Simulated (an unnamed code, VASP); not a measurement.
## SiCCl2 (Cl-SiC-Cl chair bilayer, AA) in two plane-wave programs

Aim: how closely do two programs agree when they are given the same cell, functional and k mesh? The cell is taken from a series of runs on this material, whose earlier steps may have relaxed, scaled, displaced or heated it; both programs get it as it stands.

Method: plane waves, with VASP 6.6.1 beside it; PBE with D3(BJ), in the unnamed code.

## (1) The structure

The cell holds 8 atoms: 4 Cl, 2 C and 2 Si. Its edges and angles: a = 3.248 Å, b = 3.248 Å, c = 29.840 Å, α = 90.0°, β = 90.0°, γ = 120.0°. Vacuum lies along c.

Structure file:

```xyz
8
Lattice="3.2481 0.0000 0.0000 -1.6241 2.8130 0.0000 0.0000 0.0000 29.8397" Properties=species:S:1:pos:R:3
Cl    1.6241    0.9377    9.0000
Cl    0.0000    1.8753   13.4191
Cl    1.6241    0.9377   16.4209
Cl    0.0000    1.8753   20.8397
C     1.6241    0.9377   10.8307
C     1.6241    0.9377   18.2516
Si    0.0000    1.8753   11.3783
Si    0.0000    1.8753   18.7989
```

## (2) VASP: single point, PBE with D3(BJ)

With cell and atoms fixed, the geometry can't cause a difference; cores, projectors, grids and the points listed under the comparison can.

Lines of VASP's logs that name or quote its potential files are left out.

The input, INCAR:

```
SYSTEM = SiCCl2
PREC = Accurate
ENCUT = 520
EDIFF = 1E-06
NELM = 120
ISMEAR = -1
SIGMA = 0.05
LREAL = .FALSE.
ALGO = Normal
GGA = PE
IVDW = 12
NBANDS = 30
LORBIT = 11
LWAVE = .FALSE.
LCHARG = .FALSE.
ISIF = 2
LDIPOL = .TRUE.
IDIPOL = 3
DIPOL = 0.5 0.5 0.498
LVHAR = .TRUE.
LASPH = .TRUE.
GGA_COMPAT = .FALSE.
EFERMI = MIDGAP
NELMDL = -8
KPAR = 2
```

The input, POSCAR:

```
SiCCl2
1.0
    3.2481354519      0.0000000000      0.0000000000
   -1.6240677260      2.8129678163      0.0000000000
    0.0000000000      0.0000000000     29.8396603225
Cl C Si
4 2 2
Direct
    0.6666666667      0.3333333333      0.3016120124
    0.3333333334      0.6666666666      0.4497083923
    0.6666666667      0.3333333333      0.5503043030
    0.3333333334      0.6666666666      0.6983879876
    0.6666666667      0.3333333333      0.3629649193
    0.6666666667      0.3333333333      0.6116553423
    0.3333333334      0.6666666666      0.3813156509
    0.3333333334      0.6666666666      0.6299959318
```

The input, KPOINTS:

```
Automatic mesh
0
Gamma
18 18 1
0 0 0
```

The projector-augmented-wave data sets are Cl, C and Si (PBE family, release 64).

Command:

```
$ mpirun -np 2 vasp_std
```

Numbers of over 12 decimals in the logs are rounded to 6 here.

What it wrote:

```text
[banner, memory and clock lines left out]
running    2 mpi-ranks, on    1 nodes
 distrk:  each k-point on    1 cores,    2 groups
 distr:  one band on    1 cores,    1 groups

 POSCAR found type information on POSCAR ClC Si
 POSCAR found :  3 types and       8 ions
 LDA part: xc-table for (Slater+PW92), standard interpolation
 POSCAR, INCAR and KPOINTS ok, starting setup
 FFT: planning ... GRIDC
 FFT: planning ... GRID_SOFT
 FFT: planning ... GRID
 WAVECAR not read
 entering main loop
       N       E                     dE             d eps       ncg     rms          rms(c)
DAV:   1     0.351250824678E+03    0.35125E+03   -0.17723E+04  2228   0.118E+03
DAV:   2     0.627382808643E+01   -0.34498E+03   -0.33330E+03  3250   0.236E+02
DAV:   3    -0.397020516548E+02   -0.45976E+02   -0.45208E+02  2720   0.937E+01
DAV:   4    -0.411801435023E+02   -0.14781E+01   -0.14726E+01  3004   0.197E+01
DAV:   5    -0.412193949350E+02   -0.39251E-01   -0.39236E-01  2970   0.328E+00
DAV:   6    -0.412209245934E+02   -0.15297E-02   -0.15296E-02  3012   0.617E-01
DAV:   7    -0.412209965070E+02   -0.71914E-04   -0.71913E-04  2986   0.124E-01
DAV:   8    -0.412210002702E+02   -0.37633E-05   -0.37632E-05  2876   0.267E-02    0.195E+01
DAV:   9    -0.388580880331E+02    0.23629E+01   -0.52258E+00  2618   0.123E+01    0.940E+00
DAV:  10    -0.388038251937E+02    0.54263E-01   -0.17702E+00  2874   0.643E+00    0.521E+00
DAV:  11    -0.387895981163E+02    0.14227E-01   -0.13252E-01  2756   0.194E+00    0.188E+00
DAV:  12    -0.387838968915E+02    0.57012E-02   -0.30968E-02  2940   0.133E+00    0.499E-01
DAV:  13    -0.387837706395E+02    0.12625E-03   -0.13753E-02  2664   0.586E-01    0.252E-01
DAV:  14    -0.387836754287E+02    0.95211E-04   -0.79685E-04  2796   0.166E-01    0.144E-01
[...]
DAV:  21    -0.387843880649E+02   -0.36974E-04   -0.16723E-06  2414   0.518E-03    0.243E-03
DAV:  22    -0.387844039499E+02   -0.15885E-04   -0.35877E-07  2172   0.268E-03    0.112E-03
DAV:  23    -0.387844200591E+02   -0.16109E-04   -0.57037E-07  2068   0.248E-03    0.870E-04
DAV:  24    -0.387844231336E+02   -0.30745E-05   -0.76695E-08  2076   0.952E-04    0.692E-04
DAV:  25    -0.387844257671E+02   -0.26335E-05   -0.50933E-08  1962   0.758E-04    0.255E-04
DAV:  26    -0.387844277905E+02   -0.20235E-05   -0.43237E-08  2072   0.630E-04    0.248E-04
DAV:  27    -0.387844298167E+02   -0.20262E-05   -0.39191E-08  2096   0.597E-04    0.107E-04
DAV:  28    -0.387844306479E+02   -0.83115E-06   -0.13593E-08  1978   0.351E-04
   1 F= -.40453444E+02 E0= -.40453444E+02  d E =-.889805E-10
```

OUTCAR, selected parts (step 2):

```text
ion  position               nearest neighbor table
   1  0.667  0.333  0.302-   5 1.83
   2  0.333  0.667  0.450-   7 2.04
   3  0.667  0.333  0.550-   6 1.83
   4  0.333  0.667  0.698-   8 2.04
   5  0.667  0.333  0.363-   1 1.83   7 1.95   7 1.95   7 1.95
   6  0.667  0.333  0.612-   3 1.83   8 1.95   8 1.95   8 1.95
   7  0.333  0.667  0.381-   5 1.95   5 1.95   5 1.95   2 2.04
   8  0.333  0.667  0.630-   6 1.95   6 1.95   6 1.95   4 2.04

  LATTYP: Found a hexagonal cell.
 ALAT       =     3.2481354519
 C/A-ratio  =     9.1867044230

 Subroutine GETGRP returns: Found  6 space group operations
 (whereof  6 operations were pure point group operations)

The static configuration has the point symmetry C_3v.

 Found     37 irreducible k-points:

   k-points           NKPTS =     37   k-points in BZ     NKDIM =     37   number of bands    NBANDS=     30

   dimension x,y,z NGX =    24 NGY =   24 NGZ =  224
   dimension x,y,z NGXF=    48 NGYF=   48 NGZF=  448

   ENCUT  =  520.0 eV  38.22 Ry    6.18 a.u.   6.04  6.04 55.48*2*pi/ulx,y,z

   NELECT =      44.0000    total number of electrons

 k-points in reciprocal lattice and weights: Automatic mesh
   0.00000000  0.00000000  0.00000000       0.003
   0.05555556  0.00000000  0.00000000       0.019
   0.11111111  0.00000000  0.00000000       0.019
   0.16666667  0.00000000  0.00000000       0.019
   0.22222222  0.00000000  0.00000000       0.019
   0.27777778  0.00000000  0.00000000       0.019
   0.33333333  0.00000000  0.00000000       0.019
   0.38888889  0.00000000  0.00000000       0.019
   0.44444444  0.00000000  0.00000000       0.019
[...]
0.33333333  0.27777778  0.00000000       0.037
   0.33333333  0.33333333  0.00000000       0.006

 dipolmoment           0.000000      0.000000      0.018842 electrons x Angstroem

 average (electrostatic) potential at core
       1 -96.3206       2 -96.1757       3 -96.1537       4 -95.9660       5 -55.8846
       6 -55.6874       7 -90.6774       8 -90.4906

 E-fermi :   0.4650

 k-point     1 :       0.0000    0.0000    0.0000
  band No.  band energies     occupation
    ...
     18      -1.7995      2.00000
     19      -0.7326      2.00000
     20      -0.7326      2.00000
     21      -0.5589      2.00000
     22      -0.5589      2.00000
     23       1.4888      0.00000
     24       1.8120      0.00000
     25       2.4837      0.00000
     26       2.8762      0.00000
     27       4.5320      0.00000
    ...

 k-point     2 :       0.0556    0.0000    0.0000
  band No.  band energies     occupation
    ...
     18      -1.8240      2.00000
     19      -0.8790      2.00000
     20      -0.7618      2.00000
     21      -0.7058      2.00000
     22      -0.5875      2.00000
     23       1.5892      0.00000
     24       1.9453      0.00000
     25       2.6306      0.00000
     26       2.9700      0.00000
     27       4.5672      0.00000
    ...

 k-point     3 :       0.1111    0.0000    0.0000
  band No.  band energies     occupation
    ...
     18      -1.8943      2.00000
     19      -1.2683      2.00000
     20      -1.0950      2.00000
     21      -0.8436      2.00000
     22      -0.6673      2.00000
     23       1.7945      0.00000
     24       2.1945      0.00000
     25       2.9731      0.00000
     26       3.2273      0.00000
     27       4.6245      0.00000
    ...

 Edisp (eV)   -1.66901

  Total      -0.09100    -0.09100    -0.53460     0.00000     0.00000     0.00000
  in kB      -0.53476    -0.53476    -3.14157     0.00000     0.00000     0.00000
  external pressure =       -1.40 kB  Pullay stress =        0.00 kB

  energy-cutoff  :      520.00
  volume of cell :      272.64
      direct lattice vectors                 reciprocal lattice vectors
     3.248135452  0.000000000  0.000000000     0.307868934  0.177748212  0.000000000
    -1.624067726  2.812967816  0.000000000     0.000000000  0.355496424  0.000000000
     0.000000000  0.000000000 29.839660322     0.000000000  0.000000000  0.033512446

 POSITION                                       TOTAL-FORCE (eV/Angst)
 -----------------------------------------------------------------------------------
      1.62407      0.93766      9.00000        -0.000000     -0.000000      0.074348
      0.00000      1.87531     13.41915         0.000000      0.000000     -0.050956
      1.62407      0.93766     16.42089         0.000000     -0.000000      0.074618
      0.00000      1.87531     20.83966        -0.000000      0.000000     -0.050556
      1.62407      0.93766     10.83075         0.000000     -0.000000     -0.081689
      1.62407      0.93766     18.25159        -0.000000     -0.000000     -0.081681
      0.00000      1.87531     11.37833         0.000000     -0.000000      0.058140
      0.00000      1.87531     18.79886         0.000000     -0.000000      0.057775
 -----------------------------------------------------------------------------------
    total drift:                               -0.000001      0.000001     -0.000190

  FREE ENERGIE OF THE ION-ELECTRON SYSTEM (eV)
  ---------------------------------------------------
  free  energy   TOTEN  =       -40.4534438479 eV

  energy  without entropy=      -40.4534438478  energy(sigma->0) =      -40.45344385

 vacuum level on the upper side and lower side of the slab         5.060         4.687

 total charge
# of ion       s       p       d       tot
------------------------------------------
    1        1.612   3.489   0.000   5.101
    2        1.610   3.562   0.000   5.172
    3        1.613   3.488   0.000   5.101
    4        1.609   3.563   0.000   5.172
    5        0.834   1.549   0.000   2.383
    6        0.834   1.550   0.000   2.383
    7        0.708   0.882   0.000   1.591
    8        0.708   0.882   0.000   1.590
--------------------------------------------------
tot          9.528  18.966   0.000  28.493

[... 3 further parts left out ...]
```

## (3) the unnamed code: single point, PBE with D3(BJ)

The unnamed code runs on its default PAW (the set named soft_2) files.

The same cell, functional, mesh and smearing now go to the unnamed code, which takes its cutoff from its data sets.

The input, input.yaml:

```yaml
crystal:
  lattice:
    - [3.2481354519, 0.0, 0.0]
    - [-1.624067726, 2.8129678163, 0.0]
    - [0.0, 0.0, 29.8396603225]
  atoms:
    - { symbol: Cl, position: [0.6666666667, 0.3333333333, 0.3016120124] }
    - { symbol: C, position: [0.6666666667, 0.3333333333, 0.3629649193] }
    - { symbol: Si, position: [0.3333333333, 0.6666666667, 0.3813156509] }
    - { symbol: Cl, position: [0.3333333333, 0.6666666667, 0.4497083923] }
    - { symbol: Cl, position: [0.6666666667, 0.3333333333, 0.550304303] }
    - { symbol: C, position: [0.6666666667, 0.3333333333, 0.6116553423] }
    - { symbol: Si, position: [0.3333333333, 0.6666666667, 0.6299959318] }
    - { symbol: Cl, position: [0.3333333333, 0.6666666667, 0.6983879876] }
kpoints:
  mp_grid: { grid: [18, 18, 1] }
  band_path:
    path: [[0, 0, 0], [0.5, 0, 0], [0.33333333, 0.33333333, 0], [0, 0, 0]]
    npoints: 16
hamiltonian:
  xc: pbe
  dispersion: d3bj
scf:
  occupations: { method: fermi_dirac, width: 0.05 }
  convergence: { dr2_threshold: 1.0e-10 }
efield:
  axis: 3
  dipole_correction: true
  ramp_position: 0.97
  ramp_width: 0.06
  amplitude: 0
output:
  dos: { projected: true, e_range: [-6, 5] }
  bader: true
  write_potential: true
  write_density: true
  volumetric_format: npy
  elf: true
```

Command:

```
$ dft run input.yaml --threads 2 --pin off --max-ram 3072MiB --backend cpu --events-out ev --progress --plain --runs-dir out
```

What it wrote:

```text
Engine: dft, x86_64-unknown-linux-gnu
Pseudopotentials: kind: paw
Pseudopotential: Cl, paw, valence charge 7, recommended cutoff 420 eV (normal), Cl.paw
Pseudopotential: C, paw, valence charge 4, recommended cutoff 420 eV (normal), C.paw
Pseudopotential: Si, paw, valence charge 4, recommended cutoff 420 eV (normal), Si.paw
Functional definition: PBE
  parameter kappa = 0.804
  parameter beta = 0.066725
  exchange = pbe_x(kappa = kappa, mu = beta*pi^2/3)
  correlation = pbe_c(beta = beta)
Crystal: 8 atoms, lattice volume = 272.642 Å³
Basis set: ecut = 420 eV, 5439 PW (Γ)
Bands: 30, of which v1, the nominal top of the filled ones, is band 22 counted from 1 (21 counted from 0)
Symmetry: 6 space group operations
Space group: P3m1 (ITA 156), of the structure as read, at distance tolerance 6.5e-5 Å
k-points: 37 of 324 (time reversal used)
Non-local potential: Cl, projectors of the file, l = 0: 2, l = 1: 2, l = 2: 2
Non-local potential: C, projectors of the file, l = 0: 2, l = 1: 2, l = 2: 1
Non-local potential: Si, projectors of the file, l = 0: 2, l = 1: 2, l = 2: 2
PAW form: soft (Blöchl's): semilocal exchange-correlation on the pseudo side does not see the compensation charge
PAW one-centre angular grid: Cl, 110 points (default); XC on 64 Gauss nodes
PAW one-centre angular grid: C, 110 points (default); XC on 64 Gauss nodes
PAW one-centre angular grid: Si, 110 points (default); XC on 64 Gauss nodes
Initial density: superposition of atomic densities (neutral atoms: chi_scale 0, normalization atom), corrected by the library's trained network
Initial wavefunctions: pseudopotential atomic-orbital guess
Functional: x = pbe(κ = 0.804, μ = 0.219515), c = pbe(β = 0.066725)
SCF iter   1: F=—  HF=-6095.268601 eV  |F-HF|=—  |Δ(HF+E_count)|=         —  Δρ=2.80e-3  dr2=6.42e-2  ethr=1.77e-3  p=-0.027 e·Å  D=-1.80e-2 V/Å  ΔV_dip=0.54 eV  dr2_dipole=1.08e-2  V_vac-E_F(+/−)=5.06/4.52 eV  ⟨swp⟩=10.9  Hψ=7471  notcnv=0
efield: sawtooth ramp at fractional position 0.9700 (set: `efield.ramp_position`, or a place that a band, a saddle search or an elastic batch's reference lends), width 0.0600; the density the first Hamiltonian is built on has a dipole p = -0.027 e·Å; the dipole correction subtracts the counter field D = -1.80e-2 V/Å, which shifts the + side's vacuum level by +0.54 eV against the − side's; the planar-averaged density in the ramp window peaks in size at 2.8e-5 e/Å³
preconditioner: auto → Resta (q_TF=auto, 2.013 Å⁻¹)  ε∞=2.7  [insulator: Δε(μ)=2.079 eV  Ē_g=11.500 eV  σ=0.050 eV  W_gap=1.00  n_scr=18 (ndim 8)  ℏωp=14.9 eV  f_vac=0.494  D(μ)=0.00/eV (n_scr^D=0)  ε∞_Penn≈2.7  vacuum switching on, ρ_ref=9.6e-3 e/Å³]
SCF iter   2: F=—  HF=-6095.256105 eV  |F-HF|=—  |Δ(HF+E_count)|=   1.25e-2  Δρ=1.67e-3  dr2=1.18e-2  ethr=1.46e-4  p=0.004 e·Å  D=2.57e-3 V/Å  ΔV_dip=-0.08 eV  dr2_dipole=3.31e-3  V_vac-E_F(+/−)=4.52/4.60 eV  ⟨swp⟩=3.5  Hψ=2132  notcnv=0  defer=120
SCF iter   3: F=—  HF=-6095.254351 eV  |F-HF|=—  |Δ(HF+E_count)|=   1.75e-3  Δρ=7.98e-4  dr2=2.58e-3  ethr=2.69e-5  p=-0.014 e·Å  D=-9.25e-3 V/Å  ΔV_dip=0.28 eV  dr2_dipole=2.35e-5  V_vac-E_F(+/−)=4.65/4.38 eV  ⟨swp⟩=2.3  Hψ=1436  notcnv=0  defer=116
SCF iter   4: F=—  HF=-6095.254258 eV  |F-HF|=—  |Δ(HF+E_count)|=   9.30e-5  Δρ=2.85e-4  dr2=4.44e-4  ethr=5.86e-6  p=-0.015 e·Å  D=-1.03e-2 V/Å  ΔV_dip=0.31 eV  dr2_dipole=1.22e-5  V_vac-E_F(+/−)=4.59/4.28 eV  ⟨swp⟩=2.6  Hψ=1808  notcnv=0  defer=114
SCF iter   5: F=—  HF=-6095.254256 eV  |F-HF|=—  |Δ(HF+E_count)|=   1.88e-6  Δρ=7.53e-5  dr2=2.86e-5  ethr=1.01e-6  p=-0.018 e·Å  D=-1.20e-2 V/Å  ΔV_dip=0.36 eV  dr2_dipole=2.09e-8  V_vac-E_F(+/−)=4.58/4.22 eV  ⟨swp⟩=2.1  Hψ=1574  notcnv=0  defer=114
SCF iter   6: F=—  HF=-6095.254250 eV  |F-HF|=—  |Δ(HF+E_count)|=   5.92e-6  Δρ=2.98e-5  dr2=4.03e-6  ethr=6.50e-8  p=-0.018 e·Å  D=-1.22e-2 V/Å  ΔV_dip=0.36 eV  dr2_dipole=1.15e-7  V_vac-E_F(+/−)=4.58/4.21 eV  ⟨swp⟩=2.1  Hψ=1653  notcnv=0  defer=114
SCF iter   7: F=—  HF=-6095.254078 eV  |F-HF|=—  |Δ(HF+E_count)|=   1.73e-4  Δρ=8.59e-6  dr2=5.54e-7  ethr=9.15e-9  p=-0.019 e·Å  D=-1.23e-2 V/Å  ΔV_dip=0.37 eV  dr2_dipole=1.62e-8  V_vac-E_F(+/−)=4.57/4.21 eV  ⟨swp⟩=2.2  Hψ=1760  notcnv=0  defer=114
SCF iter   8: F=—  HF=-6095.254078 eV  |F-HF|=—  |Δ(HF+E_count)|=   3.65e-8  Δρ=3.61e-6  dr2=8.36e-8  ethr=1.26e-9  p=-0.019 e·Å  D=-1.24e-2 V/Å  ΔV_dip=0.37 eV  dr2_dipole=2.02e-9  V_vac-E_F(+/−)=4.58/4.21 eV  ⟨swp⟩=2.6  Hψ=1660  notcnv=0  defer=114
SCF iter   9: F=—  HF=-6095.254078 eV  |F-HF|=—  |Δ(HF+E_count)|=   1.09e-9  Δρ=1.35e-6  dr2=6.60e-9  ethr=1.90e-10  p=-0.019 e·Å  D=-1.24e-2 V/Å  ΔV_dip=0.37 eV  dr2_dipole=9.20e-12  V_vac-E_F(+/−)=4.58/4.21 eV  ⟨swp⟩=2.4  Hψ=1621  notcnv=0  defer=114
SCF iter  10: F=—  HF=-6095.254078 eV  |F-HF|=—  |Δ(HF+E_count)|=  6.68e-10  Δρ=4.32e-7  dr2=5.28e-10  ethr=1.50e-11  p=-0.019 e·Å  D=-1.24e-2 V/Å  ΔV_dip=0.37 eV  dr2_dipole=5.25e-12  V_vac-E_F(+/−)=4.58/4.21 eV  ⟨swp⟩=2.0  Hψ=1666  notcnv=0  defer=114
SCF iter  11: F=-6095.254078 eV  HF=-6095.254078 eV  |F-HF|=1.09e-11  |Δ(HF+E_count)|=  3.70e-10  Δρ=1.26e-7  dr2=6.92e-11  ethr=1.00e-12  p=-0.019 e·Å  D=-1.24e-2 V/Å  ΔV_dip=0.37 eV  dr2_dipole=1.81e-11  V_vac-E_F(+/−)=4.58/4.21 eV  ⟨swp⟩=12.1  Hψ=4101  notcnv=0
SCF 1 converged in 11 iterations: F = -6095.254078 eV  dr2 = 6.92e-11
  greatest PAW one-centre occupation: 0.913 electrons in one spin orbital (limit 2), on the Cl atom at site 3 (counted from 0), in its partial waves of l = 0
NSCF: frozen V_eff on 49 k-points
efield: sawtooth ramp at fractional position 0.9700 (kept from the solve that this one continues, or follows in the run), width 0.0600; the density the first Hamiltonian is built on has a dipole p = -0.019 e·Å; the dipole correction subtracts the counter field D = -1.24e-2 V/Å, which shifts the + side's vacuum level by +0.37 eV against the − side's; the planar-averaged density in the ramp window peaks in size at 3.3e-7 e/Å³
WARN: The output density's exchange-correlation potential varies sharply where the density is thin. Do not read a vacuum level from v_tot or v_xc, or from such a field of the output density. On a cell that repeats whose density bears no net charge and no dipole along the vacuum's axis use v_es (v_loc + v_h of the components); under efield.dipole_correction with no amplitude use v_es + v_field, which holds any externa [...]
SCF converged after 11 iterations
Free energy (F): -6095.254078 eV
Harris-Foulkes:  -6095.254078 eV  (|F-HF|=1.09e-11)
Internal energy: -6095.254078 eV  (E = F + TS)
E sigma→0 (E₀):  -6095.254078 eV
Fermi energy:    1.136443 eV
Dipole field:    D = -0.012373 V/Å  (p = -0.018642 e·Å, saw-weighted, corrected)
Work function:   Φ+ = 4.5759 eV   Φ− = 4.2067 eV
Levels:          The Fermi level and band energies are counted from a zero that moves with the ramp; work functions are not
--- Per-component energies (eV) ---
  E_band       = -297.148194
  E_kinetic    = 908.189668
  E_local      = -26968.953360  (includes V_loc(G=0)·N_el)
  E_nonlocal   = 216.713698
  E_hartree    = 13126.507335
  E_xc         = -635.797563
  E_vxc        = -701.979211  (∫ρ·V_xc dr)
  E_paw        = -3859.785438  (= ΣΔE_a)
  E_vpaw       = -4.113479  (= ΣTr[D̂ρ^β])
  E_aug_tail   = 0.000386  (compensation charges beyond the density's cutoff)
  E_efield     = 0.000115  (sawtooth field / dipole correction)
  E_vefield    = -0.020512  (∫n·V_field dr)
  E_ewald      = 11119.540259
  E_disp       = -1.669176  (pairwise vdW)
  E_smearing   = -0.000000  (= −TS)
  E_closure    = -0.000000  (closes the sum)
  Σ components = -6095.254078   (vs F -6095.254078, Δ=0.00e0)
--- Band table (eV; the first three rows and the last of 37) ---
  k-point 0: bands = [... 18 lower, -0.0809, -0.0809, 0.0906, 0.0906, 2.1172, 2.4416, 3.1010, 3.4886, ... 4 higher]
  k-point 1: bands = [... 18 lower, -0.2273, -0.1101, -0.0562, 0.0621, 2.2161, 2.5740, 3.2489, 3.5831, ... 4 higher]
  k-point 2: bands = [... 18 lower, -0.6163, -0.4452, -0.1918, -0.0175, 2.4189, 2.8204, 3.5936, 3.8428, ... 4 higher]
  k-point 36: bands = [... 18 lower, -2.7402, -2.6206, -2.4312, -2.3768, 3.7703, 4.1530, 4.8759, 5.2058, ... 4 higher]
--- Bader charges: 8 sites ---
  site symbol  charge [e]  shift [e]
     0     Cl     -0.2077     0.0010
     1      C     -1.7702     0.0117
     2     Si      2.7102     0.0160
     3     Cl     -0.7312     0.0033
     4     Cl     -0.2066     0.0010
     5      C     -1.7724     0.0117
     6     Si      2.7110     0.0160
     7     Cl     -0.7331     0.0033
  estimated error of the sums over rays = 4.9e-4 e
```

The job ended after 53 s (2 threads of Intel Xeon Platinum 8375C at 2.90GHz (Ice Lake), shared host; peak memory 0.72 GiB).

In the SCF lines HF is the Harris–Foulkes energy and dr2 the Hartree energy of the density residual, in eV; the loop may stop once dr2 is under the threshold and the program's other checks hold. Hψ counts applications of the Hamiltonian.

## (4) Differences

Known differences besides the potentials themselves: the cutoff is 420 eV in the unnamed code and 520 eV in VASP. Total energies have different zeros and are not compared.

The two programs side by side:

| quantity | unnamed code | VASP | difference |
| --- | --- | --- | --- |
| gap on the k mesh (eV) | 2.027 | 2.048 | -0.021 |

A gap on the mesh is an upper bound, since the band edges may lie between its points. Where the cell holds vacuum, a pressure given here is an average over it and none of the material.

## (5) Results

| Quantity | Value |
| --- | --- |
| difference in gap on the k mesh (single point, PBE with D3(BJ)) | -0.021 eV |

The difference in gap on the k mesh is -0.021 eV (single point, PBE with D3(BJ)), within the 0.08 eV picked in this series as the mark of a large difference. How closely two codes agree says nothing of how well the functional describes the real material.

[Lines on the potential files, build, host, timing and source positions are cut from VASP's logs without a mark.]

[Logs are printed without paths, hosts, clocks, repeated set-up lines and the standing remarks that a program may print on its own settings, such as how far it seeks lower states.]

[Hosts, paths, dates, database ids (printed as entryN), source tags and the programs' standing remarks are cut or masked in the printed files.]

[VASP runs that did not converge can be left out without a line of their own.]
